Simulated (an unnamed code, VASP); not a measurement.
# Cross-check of Ta9Te7Se11 (TaSe1.2Te0.8, 1T polymorph) between VASP and the unnamed code, part 3 of 3

One calculation is typed for both programs; each brings its own data sets. How far apart do they land? The cell is invented: As first built, before any earlier steps moved the atoms or strained the cell (in the runner's words): 3x3x1 conventional cells of the TaSe2 type (27 atoms: 11 Se, 7 Te, 9 Ta); Se/Te share their sites, the best of 600 random draws by like-pair counts in two shells; start lattice of TaSe2; atoms moved at random by 0.02 A. It may not be a known or stable phase. Of the first pair: The structure shown is the start of the unnamed-code relaxation below; VASP solves that cell, so the two are compared at the walk's first step.

VASP 6.6.1 and the unnamed code.

So far. Step 4 (Side by side): The forces differ by 18 meV/Å r.m.s., which is 19.4 % of the r.m.s. force of 0.094 eV/Å (both taken over all components). Step 5 (unnamed code: relaxation, PBEsol): This is the run of step 2 again, met here at its other cell.

## Step 6: VASP: single point, PBEsol, relaxed cell, pair 2

Level of this step: PBEsol; plane waves and PAW (Se, Te, Ta_pv); invented cell (VASP).

The same cell, functional, mesh and smearing now go to VASP, with its own data sets.

File INCAR:

```
SYSTEM = Ta9Te7Se11
PREC = Accurate
ENCUT = 500
EDIFF = 1E-06
NELM = 120
ISMEAR = 1
SIGMA = 0.15
LREAL = .FALSE.
ALGO = Normal
GGA = PS
NBANDS = 124
LASPH = .TRUE.
LORBIT = 11
LWAVE = .FALSE.
LCHARG = .FALSE.
ISIF = 2
GGA_COMPAT = .FALSE.
KPAR = 4
```

File POSCAR:

```
Ta9Te7Se11
1.0
   10.4135310000     -0.0136370000      0.0218540000
   -5.2185060000      9.2831450000     -0.0002180000
    0.0133850000      0.0077170000      6.5615230000
Se Te Ta
11 7 9
Direct
    0.1100000000      0.5528000000      0.2183700000
    0.2279900000      0.7865300000      0.7261500000
    0.1173800000      0.8919100000      0.2657900000
    0.5525600000      0.1088700000      0.7261600000
    0.4416000000      0.2101400000      0.2719400000
    0.5625800000      0.4514300000      0.8029300000
    0.4454000000      0.8970800000      0.2753200000
    0.8832600000      0.1000600000      0.7566200000
    0.7668600000      0.2140500000      0.2746700000
    0.8866600000      0.4471100000      0.7915900000
    0.7850500000      0.9061400000      0.2469300000
    0.2260300000      0.1047600000      0.6929900000
    0.1069500000      0.2187800000      0.2940600000
    0.2251100000      0.4482500000      0.7682900000
    0.4410200000      0.5516700000      0.2395800000
    0.5565500000      0.7856400000      0.7014400000
    0.7767400000      0.5525700000      0.2507400000
    0.8971800000      0.7800800000      0.6948300000
    0.0199500000      0.9979800000      0.9999100000
    0.9664900000      0.2957900000      0.0052600000
    0.0266400000      0.7017400000      0.9967000000
    0.3367000000      0.9989000000      0.0002100000
    0.3223400000      0.2895400000      0.0039000000
    0.3445600000      0.7108600000      0.0007800000
    0.6472100000      0.0053600000      0.0018100000
    0.6443500000      0.2919700000      0.0041300000
    0.6936300000      0.7118500000      0.9936100000
```

File KPOINTS:

```
Automatic mesh
0
Gamma
3 3 4
0 0 0
```

PAW data sets: Se, Te and Ta_pv (PBE family, release 64).

On the command line:

```sh
$ mpirun -np 4 vasp_std
```

Log:

```text
[banner, memory and clock lines left out]
running    4 mpi-ranks, on    1 nodes
[...]
[... a notice as in an earlier step ...]

 [... a notice as in an earlier step ...]

 LDA part: xc-table for (Slater+PW92), standard interpolation
 POSCAR, INCAR and KPOINTS ok, starting setup
[...]
entering main loop
       N       E                     dE             d eps       ncg     rms          rms(c)
DAV:   1     0.166437273395E+04    0.16644E+04   -0.95865E+04  5312   0.147E+03
DAV:   2    -0.598835658967E+02   -0.17243E+04   -0.16757E+04  5592   0.344E+02
DAV:   3    -0.199614590399E+03   -0.13973E+03   -0.13548E+03  5744   0.856E+01
DAV:   4    -0.204900839810E+03   -0.52862E+01   -0.52181E+01  5568   0.162E+01
[...]
DAV:  15    -0.197245908787E+03   -0.27738E-04   -0.48019E-05  5696   0.266E-02    0.149E-02
DAV:  16    -0.197245911900E+03   -0.31137E-05   -0.12543E-05  5512   0.163E-02    0.100E-02
DAV:  17    -0.197245912437E+03   -0.53638E-06   -0.25592E-06  3608   0.654E-03
   1 F= -.19724591E+03 E0= -.19725006E+03  d E =0.124295E-01
```

OUTCAR, selected parts (step 6):

```text
  Total        0.7249951      0.7553120      1.0132555     -0.0112902     -0.0041488      0.0043768
  in kB        1.8326104      1.9092441      2.5612620     -0.0285388     -0.0104871      0.0110635
  external PRESSURE =       2.1010389 kB  Pullay stress =       0.0000000 kB

 POSITION                                       TOTAL-FORCE (eV/Angst)
 -----------------------------------------------------------------------------------
     -1.73638      5.13191      1.43512         0.000704     -0.010771      0.023516
     -1.72061      7.30397      4.76946        -0.000900      0.001653     -0.047201
     -3.42854      8.28018      1.74636        -0.001927      0.002822      0.050868
      5.19568      1.00872      4.77677        -0.004667     -0.005288     -0.050158
      3.50564      1.94684      1.79395        -0.005801     -0.001535      0.045132
      3.51340      4.18921      5.28064        -0.003253      0.014824     -0.022323
     -0.03955      8.32377      1.81606        -0.004270      0.004609      0.049470
      8.68582      0.92267      4.98386         0.001224     -0.015483     -0.040313
      6.87238      1.97872      1.81897        -0.002239     -0.002732      0.046361
      6.91061      4.14460      5.21332        -0.003661      0.009191     -0.027595
      3.44975      8.40303      1.63720         0.000392      0.008973      0.038146
      1.81636      0.97477      4.55199        -0.000547      0.004170     -0.040055
     -0.02404      2.03178      1.93177         0.006069      0.001340      0.037211
      0.01528      4.16403      5.04597         0.000006      0.003421     -0.018193
[...]
-----------------------------------------------------------------------------------
    total drift:                                0.000132     -0.000017     -0.000614

  FREE ENERGIE OF THE ION-ELECTRON SYSTEM (eV)
  ---------------------------------------------------
  free  energy   TOTEN  =      -197.2459124366 eV

  energy  without entropy=     -197.2583419797  energy(sigma->0) =     -197.25005562

[... 1 part as in an earlier step ...]

[... 2 further parts left out ...]
[key lines of the parts left out:]
E-fermi :   5.3695
```

The run ends at a pressure of 0.21 GPa, with forces up to 0.051 eV/Å.

## Step 7: Differences

What differs besides the data sets and the points named for the pairs above, as far as they apply: the data sets hold 405 valence electrons in the unnamed code (on its default PAW (the set named soft_2) files) and 207 in VASP; the cutoff is 420 eV in the unnamed code and 500 eV in VASP; the unnamed code's pressure holds a Pulay correction, VASP's none. Total energies have different zeros and are not compared.

Both answers:

| quantity | unnamed code | VASP | difference |
| --- | --- | --- | --- |
| pressure (GPa) | 0.00 | 0.21 | -0.21 |

The largest component of a force difference here is 51 meV/Å.

## Step 8: Results

- r.m.s. force difference (single point, PBEsol, start cell, pair 1): 18 meV/Å
- r.m.s. force difference (single point, PBEsol, relaxed cell, pair 2): 19 meV/Å

**Reading.** The r.m.s. force difference is 19 meV/Å (single point, PBEsol, relaxed cell, pair 2), beyond the 12 meV/Å picked in this series as the mark of a large difference. The data sets hold unlike numbers of valence electrons (405 in the unnamed code and 207 in VASP), so part of the differences may come from the potentials. What causes the difference of the single point, PBEsol, start cell, pair 1 pair stays open here. What causes the difference of the single point, PBEsol, relaxed cell, pair 2 pair stays open here. How closely two codes agree says nothing of how well the functional describes the real material.

[Lines on the potential files, build, host, timing and source positions are cut from VASP's logs without a mark.]

[Logs are printed without paths, hosts, clocks, repeated set-up lines and the standing remarks that a program may print on its own settings, such as how far it seeks lower states.]

[Hosts, paths, dates, database ids (printed as entryN), source tags and the programs' standing remarks are cut or masked in the printed files.]

[VASP runs that did not converge can be left out without a line of their own.]
